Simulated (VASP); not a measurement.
# BiCl₃: training a force field on the fly

BiCl₃, molecule in box, 4 atoms in the cell. PBE, machine-learned force field trained on the fly; PAW potentials Cl, Bi (PBE set).

## Input

INCAR.step1:
```
SYSTEM = BiCl3
PREC = Normal
ENCUT = 260
EDIFF = 1E-5
LREAL = .FALSE.
ALGO = Fast
NELMIN = 4
NELM = 100
ISYM = 0
ISMEAR = 0
SIGMA = 0.05
LWAVE = .FALSE.
LCHARG = .FALSE.
IBRION = 0
ISIF = 2
TEBEG = 300
POTIM = 0.7
RANDOM_SEED = 247674 0 0
MDALGO = 1
ANDERSEN_PROB = 0.1
NSW = 160
ML_LMLFF = .TRUE.
ML_MODE = train
ML_CTIFOR = 1E-6
ML_WTSIF = 1E-10
ML_NMDINT = 1
ML_ICRITERIA = 0
```

INCAR.step2:
```
SYSTEM = BiCl3
PREC = Normal
ENCUT = 260
EDIFF = 1E-5
LREAL = .FALSE.
ALGO = Fast
NELMIN = 4
NELM = 100
ISYM = 0
ISMEAR = 0
SIGMA = 0.05
LWAVE = .FALSE.
LCHARG = .FALSE.
IBRION = 0
ISIF = 2
TEBEG = 180
POTIM = 0.7
RANDOM_SEED = 403754 0 0
MDALGO = 3
LANGEVIN_GAMMA = 10 10
NSW = 2500
TEEND = 375
ML_LMLFF = .TRUE.
ML_MODE = train
ML_CTIFOR = 0.02
ML_WTSIF = 1E-10
ML_NMDINT = 2
```

INCAR.step3:
```
SYSTEM = BiCl3
PREC = Normal
ENCUT = 260
EDIFF = 1E-5
LREAL = .FALSE.
ALGO = Fast
NELMIN = 4
NELM = 100
ISYM = 0
ISMEAR = 0
SIGMA = 0.05
LWAVE = .FALSE.
LCHARG = .FALSE.
ML_LMLFF = .TRUE.
ML_MODE = refit
```

INCAR.step4:
```
SYSTEM = BiCl3
PREC = Normal
ENCUT = 260
ISYM = 0
ISMEAR = 0
SIGMA = 0.05
LWAVE = .FALSE.
LCHARG = .FALSE.
ML_LMLFF = .TRUE.
ML_MODE = run
NWRITE = 2
IBRION = -1
NSW = 0
```

INCAR.step5:
```
SYSTEM = BiCl3
PREC = Normal
ENCUT = 260
EDIFF = 1E-5
LREAL = .FALSE.
ALGO = Fast
NELMIN = 4
NELM = 100
ISYM = 0
ISMEAR = 0
SIGMA = 0.05
LWAVE = .FALSE.
LCHARG = .FALSE.
```

INCAR.step6:
```
SYSTEM = BiCl3
PREC = Normal
ENCUT = 260
ISYM = 0
ISMEAR = 0
SIGMA = 0.05
LWAVE = .FALSE.
LCHARG = .FALSE.
ML_LMLFF = .TRUE.
ML_MODE = run
NWRITE = 0
IBRION = 2
NSW = 300
EDIFFG = -2E-4
ISIF = 2
```

INCAR.step9, as INCAR.step6 but for:
```
- IBRION = 2
- NSW = 300
- EDIFFG = -2E-4
- ISIF = 2
+ IBRION = 5
+ NFREE = 2
+ POTIM = 0.01
+ NSW = 1
```

KPOINTS:
```
k-points
0
Gamma
  1 1 1
```

POSCAR.step1:
```
BiCl3
1.0
    8.5000000000      0.0000000000      0.0000000000
    0.0000000000     10.0000000000      0.0000000000
    0.0000000000      0.0000000000      9.5000000000
Cl Bi
3 1
Direct
    0.6090058800      0.5700350000      0.6678473700
    0.5090764600      0.3221950000      0.3988579000
    0.4400647000      0.6778050000      0.3321526300
    0.3909941200      0.5135150000      0.5145210500
```

Commands (each step's output is kept before the next begins):
```
cat potpaw_PBE.64/Cl/POTCAR potpaw_PBE.64/Bi/POTCAR > POTCAR
cp INCAR.step1 INCAR
cp POSCAR.step1 POSCAR
mpirun -np 4 vasp_gam > vasp.out
cp ML_ABN ../ML_AB
cp CONTCAR POSCAR
cp ../ML_AB ML_AB
cp INCAR.step2 INCAR
mpirun -np 4 vasp_gam > vasp.out
cp ML_ABN ../ML_AB
cp CONTCAR POSCAR
cp ../ML_AB ML_AB
cp INCAR.step3 INCAR
mpirun -np 4 vasp_gam > vasp.out
cp ML_FFN ../ML_FF
cp ../ML_FF ML_FF
rm ML_AB
cp INCAR.step4 INCAR
mpirun -np 4 vasp_gam > vasp.out
cp INCAR.step5 INCAR
mpirun -np 4 vasp_gam > vasp.out
cp INCAR.step6 INCAR
mpirun -np 4 vasp_gam > vasp.out
cp CONTCAR ../POSCAR.min
cp CONTCAR POSCAR
cp INCAR.step5 INCAR
mpirun -np 4 vasp_gam > vasp.out
cp INCAR.step4 INCAR
mpirun -np 4 vasp_gam > vasp.out
cp INCAR.step9 INCAR
mpirun -np 4 vasp_gam > vasp.out
# HESSEMAT: energy, positions and Cartesian Hessian from this step
cp HESSEMAT ../HESSEMAT
```

## Result

- Force error of the fit (eV/Å): 0.027
- Energy error of the fit (eV/atom): 0.0005
- DFT steps: 166

The training runs are MD at 180 to 375 K, 1.9 ps in all.

Between the relaxed minimum and a frame of the training run, the force field gives 0.492 eV and DFT -0.063 eV.

So the force field is off by 0.56 eV there.

ML_LOGFILE.step1:
```
# STATUS This line describes the overall status of each step.
# STATUS
# STATUS nstep ..... MD time step or input structure counter
# STATUS state ..... One-word description of step action
# STATUS             - "accurate"  (1) : Errors are low, force field is used
# STATUS             - "threshold" (2) : Errors exceeded threshold, structure is sampled from ab initio
# STATUS             - "learning"  (3) : Stored configurations are used for training force field
# STATUS             - "critical"  (4) : Errors are high, ab initio sampling and learning is enforced
# STATUS             - "predict"   (5) : Force field is used in prediction mode only, no error checking
# STATUS             - "predfast"  (6) : Prediction mode only, no error checking, no error estimates
# STATUS             - "interval"  (7) : Errors exceeded threshold, but too close to last sampling (ML_NMDINT)
# STATUS is ........ Integer representation of above one-word description (integer in parenthesis)
# STATUS doabin .... Perform ab initio calculation (T/F)
# STATUS iff ....... Force field available (T/F, False after startup hints to possible convergence problems)
[... 34 lines left out ...]
BEEF                  157   2.19348138E-06   6.20893369E-04   3.27146487E-04   1.00000000E-06   1.62821974E-02   9.86602570E-03
BEEF                  158   2.19599845E-06   6.21634746E-04   3.28566139E-04   1.00000000E-06   1.59577169E-02   9.56683485E-03
BEEF                  159   2.21399047E-06   6.22481621E-04   3.29472096E-04   1.00000000E-06   1.61938226E-02   9.82650844E-03
BEEF                  160   2.23112149E-06   6.21716247E-04   3.29898773E-04   1.00000000E-06   1.58841902E-02   9.53757658E-03
ERR                   157   3.37933382E-05   3.84041743E-03   1.59673140E+00
ERR                   158   3.60914200E-05   3.86250134E-03   1.58383376E+00
ERR                   159   3.41941864E-05   3.85897812E-03   1.59713218E+00
ERR                   160   3.68627451E-05   3.86544766E-03   1.58216989E+00
```

ML_LOGFILE.step2:
```
# STATUS This line describes the overall status of each step.
# STATUS
# STATUS nstep ..... MD time step or input structure counter
# STATUS state ..... One-word description of step action
# STATUS             - "accurate"  (1) : Errors are low, force field is used
# STATUS             - "threshold" (2) : Errors exceeded threshold, structure is sampled from ab initio
# STATUS             - "learning"  (3) : Stored configurations are used for training force field
# STATUS             - "critical"  (4) : Errors are high, ab initio sampling and learning is enforced
# STATUS             - "predict"   (5) : Force field is used in prediction mode only, no error checking
# STATUS             - "predfast"  (6) : Prediction mode only, no error checking, no error estimates
# STATUS             - "interval"  (7) : Errors exceeded threshold, but too close to last sampling (ML_NMDINT)
# STATUS is ........ Integer representation of above one-word description (integer in parenthesis)
# STATUS doabin .... Perform ab initio calculation (T/F)
# STATUS iff ....... Force field available (T/F, False after startup hints to possible convergence problems)
[... 30 lines left out ...]
SPRSC                   0       160       160 Cl        25        24 Bi        10        10
SPRSC                 626       165       165 Cl        39        31 Bi        15        12
BEEF                 2497   8.00696176E-05   7.38830938E-03   3.28999097E-03   2.00000000E-02   5.26614473E-02   2.56295654E-02
BEEF                 2498   8.03763734E-05   7.30101021E-03   3.25302396E-03   2.00000000E-02   5.25412811E-02   2.55361946E-02
BEEF                 2499   8.06058775E-05   7.21149853E-03   3.21754071E-03   2.00000000E-02   5.24252562E-02   2.54499266E-02
BEEF                 2500   8.07876121E-05   7.11841958E-03   3.18220959E-03   2.00000000E-02   5.23284052E-02   2.53754471E-02
ERR                     0   3.66570794E-05   3.85919299E-03   1.58230792E+00
ERR                   626   2.69337680E-05   3.12105602E-03   1.51775381E+00
```

ML_LOGFILE.step3:
```
# STATUS This line describes the overall status of each step.
# STATUS
# STATUS nstep ..... MD time step or input structure counter
# STATUS state ..... One-word description of step action
# STATUS             - "accurate"  (1) : Errors are low, force field is used
# STATUS             - "threshold" (2) : Errors exceeded threshold, structure is sampled from ab initio
# STATUS             - "learning"  (3) : Stored configurations are used for training force field
# STATUS             - "critical"  (4) : Errors are high, ab initio sampling and learning is enforced
# STATUS             - "predict"   (5) : Force field is used in prediction mode only, no error checking
# STATUS             - "predfast"  (6) : Prediction mode only, no error checking, no error estimates
# STATUS             - "interval"  (7) : Errors exceeded threshold, but too close to last sampling (ML_NMDINT)
# STATUS is ........ Integer representation of above one-word description (integer in parenthesis)
# STATUS doabin .... Perform ab initio calculation (T/F)
# STATUS iff ....... Force field available (T/F, False after startup hints to possible convergence problems)
[... 19 lines left out ...]
# BEEF bee_max_stress ... Bayesian error estimate of stresses (max) (kB)
# BEEF bee_ave_stress ... Bayesian error estimate of stresses (average) (kB)
# BEEF              nstep       bee_energy    bee_max_force    bee_ave_force        threshold   bee_max_stress   bee_ave_stress
# BEEF                  2                3                4                5                6                7                8
# SPRSC This line shows the results of sparsification regarding the number
# SPRSC of reference structures and local reference configurations.
# SPRSC
STATUS                  0  learning  3      T      F         0         0
STATUS                  1  accurate  1      F      T         1         1
SPRSC                   0       165       165 Cl        31        31 Bi        12        12
ERR                     0   4.94263472E-04   2.71606634E-02   1.01549575E-01
```

Limits: the refit leaves out ML_WTSIF, which the training sets, so it also fits the stress of the vacuum and its force errors grow; set it there too.

VASP 6.6.1 took 173 s on 4 cores (Intel Xeon Platinum 8488C (Sapphire Rapids)), a shared host.
